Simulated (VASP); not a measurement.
OSZICAR of a VASP run on HfO$_{2}$ (fluorite):

File OSZICAR:
```
       N       E                     dE             d eps       ncg     rms          rms(c)
DAV:   1     0.112916433497E+03    0.11292E+03   -0.14459E+04   870   0.168E+03
DAV:   2    -0.328223220962E+02   -0.14574E+03   -0.14330E+03  1138   0.352E+02
DAV:   3    -0.367506756805E+02   -0.39284E+01   -0.39255E+01  1129   0.563E+01
DAV:   4    -0.367722120300E+02   -0.21536E-01   -0.21534E-01  1108   0.441E+00
DAV:   5    -0.367723844408E+02   -0.17241E-03   -0.17241E-03  1108   0.357E-01    0.568E+01
DAV:   6    -0.317555566449E+02    0.50168E+01   -0.25624E+01   947   0.371E+01    0.478E+01
DAV:   7    -0.316453231785E+02    0.11023E+00   -0.67616E-01  1066   0.797E+00    0.296E+01
DAV:   8    -0.316155629423E+02    0.29760E-01   -0.13846E-01  1087   0.407E+00    0.490E+00
DAV:   9    -0.316083061756E+02    0.72568E-02   -0.27993E-02  1031   0.155E+00    0.178E+00
DAV:  10    -0.316080955346E+02    0.21064E-03   -0.33871E-03  1122   0.472E-01    0.259E-01
DAV:  11    -0.316080781504E+02    0.17384E-04   -0.21272E-04  1031   0.128E-01    0.166E-01
DAV:  12    -0.316080789425E+02   -0.79212E-06   -0.18816E-05  1130   0.354E-02    0.171E-02
DAV:  13    -0.316080791550E+02   -0.21248E-06   -0.13683E-06   841   0.998E-03
   1 F= -.29701725E+02 E0= -.29701725E+02  d E =-.297017E+02
```

Question: Which electronic solver shows in the log?

Answer: It is blocked Davidson (ALGO = Normal, or the opening steps of other solvers). The INCAR had ALGO = Normal.

Question: Can the final energy be trusted as converged?

Answer: Self-consistency was reached. It stopped with EDIFF = 1E-6, NELM = 100, NSW = 40 and EDIFFG = -0.02 after 1 ionic step (PBEsol GGA, plane waves, VASP's PBE PAW potentials (set 64)).

The compound is HfO2 in the fluorite structure, the high-temperature cubic form, which is unstable at 0 K; at ambient pressure the monoclinic form is the stable one, and under strong compression orthorhombic forms replace it. This run is itself a relaxation under an external pressure of 10 GPa (PSTRESS = 100), so the F line gives the enthalpy E + PV, -29.70 eV, while the energy is that of the last DAV line, -31.61 eV.
